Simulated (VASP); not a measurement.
Here is the system:

```xyz
4
Lattice="3.9453 0.0000 0.0000 0.0000 3.9453 0.0000 0.0000 0.0000 3.9453" Properties=species:S:1:pos:R:3 pbc="T T T"
Ti     0.0000     0.0000     0.0000
Pt     0.0000     1.9726     1.9726
Pt     1.9726     0.0000     2.0226
Pt     1.9726     1.9726     0.0000
```

These are PBE GGA, VASP's PBE PAW potentials (set 64) (plane waves; VASP) values and carry that method's errors. Settings: 480 eV cut-off, 8×8×8 Γ-centred mesh, first-order Methfessel-Paxton smearing of 0.10 eV, potentials Ti_sv Pt.

**Question.** Give the force on each atom (eV/Å).

**Answer.** 
| atom | Fx | Fy | Fz |
|---|---|---|---|
| Ti1 | 0.000 | 0.000 | 0.076 |
| Pt2 | 0.000 | 0.000 | -0.020 |
| Pt3 | 0.000 | 0.000 | -0.354 |
| Pt4 | 0.000 | 0.000 | 0.299 |

**Question.** Give the stress tensor in GPa (positive for a compressed cell).

**Answer.** 
```
0.18  0.00  0.00
0.00  0.38  0.00
0.00  0.00  0.36
```
The pressure is its mean diagonal, 0.31 GPa.

The compound is Pt3Ti in the L1_2 structure. This cell was strained or had an atom moved on purpose.
